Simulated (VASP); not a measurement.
These are PBE GGA, VASP's PBE PAW potentials (set 64) (plane waves; VASP) values and carry that method's errors.

The input files of a VASP run:

**INCAR**
```
! general
SYSTEM =Ge
PREC   =Accurate
ENCUT  =480   ! plane-wave cut-off (eV)
LREAL  =.FALSE.
LASPH  =.TRUE.   ! aspherical one-centre terms

! electronic loop
EDIFF  =1E-6
NELM   =100
ALGO   =Normal   ! blocked Davidson
LMAXMIX=4

! smearing
ISMEAR =1   ! Methfessel-Paxton
SIGMA  =0.1

! functional
GGA    =PE   ! PBE

! ions
IBRION =2
NSW    =60   ! most ionic steps
ISIF   =3
EDIFFG =-0.01   ! ionic stop

! output
LWAVE  =.FALSE.
LCHARG =.FALSE.
```

KPOINTS:
```
K-points
0
G
 10 10 10
0 0 0
```

File POSCAR:
```
Ge
1
    0.0000000000     2.8749599199     2.8749599199
    2.8749599199     0.0000000000     2.8749599199
    2.8749599199     2.8749599199     0.0000000000
Ge
2
Direct
  0.5000000000   0.5000000000   0.5000000000
  0.7500000000   0.7500000000   0.7500000000
```

POTCAR, in this order: Ge_d (PBE.64 set). Program: vasp_std.

Problem. Predict the energy per atom (σ→0), volume per atom, band gap (on the k-mesh).

Solution. 
* **energy per atom (σ→0)**: -4516 meV/atom
* **band gap (on the k-mesh)**: none (metal, semimetal or under 0.01 eV)
* **volume per atom**: 23.85 Å³/atom

OSZICAR:
```
...
       N       E                     dE             d eps       ncg     rms          rms(c)
DAV:   1    -0.903674847851E+01   -0.39455E-02   -0.56160E-02  2244   0.487E+00    0.367E-01
DAV:   2    -0.903385372100E+01    0.28948E-02   -0.40957E-03  2196   0.130E+00    0.184E-01
DAV:   3    -0.903292899342E+01    0.92473E-03   -0.16070E-03  2228   0.723E-01    0.432E-02
DAV:   4    -0.903285771377E+01    0.71280E-04   -0.18823E-04  2158   0.285E-01    0.935E-03
DAV:   5    -0.903285688163E+01    0.83214E-06   -0.14313E-05  1972   0.730E-02    0.678E-03
DAV:   6    -0.903285624124E+01    0.64039E-06   -0.10059E-06   946   0.213E-02
   2 F= -.90328562E+01 E0= -.90328618E+01  d E =-.531078E-04
```

The compound is Ge in the diamond structure. This run relaxes it. Symmetry was kept, so distortions that lower it aren't found. The start is the result of an earlier pass.
